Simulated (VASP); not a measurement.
RuSi (B20): the band gap from VASP (plane waves, PAW) at several levels of theory. Gaps are without spin-orbit coupling. Each level names its cell: its own relaxed one, PBE's, or the starting one. A gap is the smallest over the k-mesh and a band path; hybrids may have named points in place of the path, and GW has the mesh alone.

| level | band gap (eV) |
|---|---|
| PBE (own cell) | 0.22 |
| PBEsol (own cell) | 0.22 |
| r2SCAN (own cell) | 0.31 |

The cell of the PBE (own cell) run:

```
RuSi
1.0
    4.73153     0.00000     0.00000
    0.00000     4.73153     0.00000
    0.00000     0.00000     4.73153
Si Ru
4 4
Cartesian
  0.76809   1.59768   3.13386
  3.13386   0.76809   1.59768
  3.96344   3.96344   3.96344
  1.59768   3.13386   0.76809
  4.11870   2.97859   1.75294
  1.75294   4.11870   2.97859
  0.61283   0.61283   0.61283
  2.97859   1.75294   4.11870
```

Only levels that ran to the end are used. Left out are those held back, those with too coarse a band path, GW runs whose mesh misses a band edge, hybrids' fits of cells that aren't cubic and levels without matching references; a question may draw on a part of the rest.

The compound is RuSi in the B20 structure.
